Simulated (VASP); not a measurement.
Level of theory: PBE GGA, VASP's PBE PAW potentials (set 64) (plane waves; VASP 6.6.1).

The input files of a VASP run:

INCAR:
```
SYSTEM  =  KI
PREC  =  Accurate; ENCUT  =  480; LREAL  =  .False.
LASPH  =  .True.
EDIFF  =  1E-7; NELM  =  100; ALGO  =  Normal
LMAXMIX  =  4
ISMEAR  =  0; SIGMA  =  0.05
GGA  =  PE
ISIF  =  2
LWAVE  =  .False.; LCHARG  =  .False.
```

**KPOINTS**
```
Automatic mesh
0
Gamma
6 6 6
0 0 0
```

### POSCAR
```
KI
1
   -0.0179654560     3.5930911977     3.5930911977
    3.5930911977    -0.0179654560     3.5930911977
    3.5751257417     3.5751257417     0.0000000000
K I
1 1
Direct
  0.0000000000   0.0000000000   0.0000000000
  0.5000000000   0.5000000000   0.5000000000
```

POTCAR, in this order: K_sv I (PBE.64 set). Program: vasp_std.

Output

OSZICAR:
```
       N       E                     dE             d eps       ncg     rms          rms(c)
DAV:   1     0.899051672135E+02    0.89905E+02   -0.62213E+03  1104   0.106E+03
DAV:   2     0.377621299001E+00   -0.89528E+02   -0.84512E+02  1308   0.239E+02
DAV:   3    -0.535519688436E+01   -0.57328E+01   -0.57040E+01  1428   0.563E+01
DAV:   4    -0.565392426263E+01   -0.29873E+00   -0.29843E+00  2068   0.112E+01
DAV:   5    -0.565524388033E+01   -0.13196E-02   -0.13196E-02  1412   0.814E-01    0.279E+00
DAV:   6    -0.556397603417E+01    0.91268E-01   -0.13261E-01  1352   0.220E+00    0.203E+00
DAV:   7    -0.555796109546E+01    0.60149E-02   -0.13683E-01  1400   0.204E+00    0.801E-01
DAV:   8    -0.556413604736E+01   -0.61750E-02   -0.14537E-02  1464   0.876E-01    0.106E-01
DAV:   9    -0.556469901993E+01   -0.56297E-03   -0.11474E-03  1428   0.215E-01    0.701E-02
DAV:  10    -0.556489302595E+01   -0.19401E-03   -0.19671E-04  1356   0.970E-02    0.178E-02
DAV:  11    -0.556491207589E+01   -0.19050E-04   -0.36312E-05  1372   0.378E-02    0.123E-02
DAV:  12    -0.556491357781E+01   -0.15019E-05   -0.44738E-06  1352   0.168E-02    0.101E-02
DAV:  13    -0.556491399684E+01   -0.41903E-06   -0.11453E-06  1412   0.662E-03    0.322E-03
DAV:  14    -0.556491390428E+01    0.92552E-07   -0.49215E-08  1016   0.198E-03
   1 F= -.55649139E+01 E0= -.55649139E+01  d E =-.126760E-10
```

OUTCAR:
```
------------------------ aborting loop because EDIFF is reached ----------------------------------------
  FORCE on cell =-STRESS in cart. coord.  units (eV):
  Direction    XX          YY          ZZ          XY          YZ          ZX
  --------------------------------------------------------------------------------------
  Total        0.0018258      0.0018258      0.0015214      0.0217226      0.0000000      0.0000000
  in kB        0.0315311      0.0315311      0.0262741      0.3751439      0.0000000      0.0000000
  external PRESSURE =       0.0297787 kB  Pullay stress =       0.0000000 kB
  volume of cell :       92.77
      direct lattice vectors                 reciprocal lattice vectors
    -0.017965456  3.593091198  3.593091198    -0.138463627  0.138463627  0.139155945
     3.593091198 -0.017965456  3.593091198     0.138463627 -0.138463627  0.139155945
     3.575125742  3.575125742  0.000000000     0.139855221  0.139855221 -0.139155945
  FREE ENERGIE OF THE ION-ELECTRON SYSTEM (eV)
  ---------------------------------------------------
  free  energy   TOTEN  =        -5.5649139043 eV

  energy  without entropy=       -5.5649139043  energy(sigma->0) =       -5.56491390
```
(Selected blocks of OUTCAR.)

The compound is KI in the rock salt structure. This cell was strained or had an atom moved on purpose.
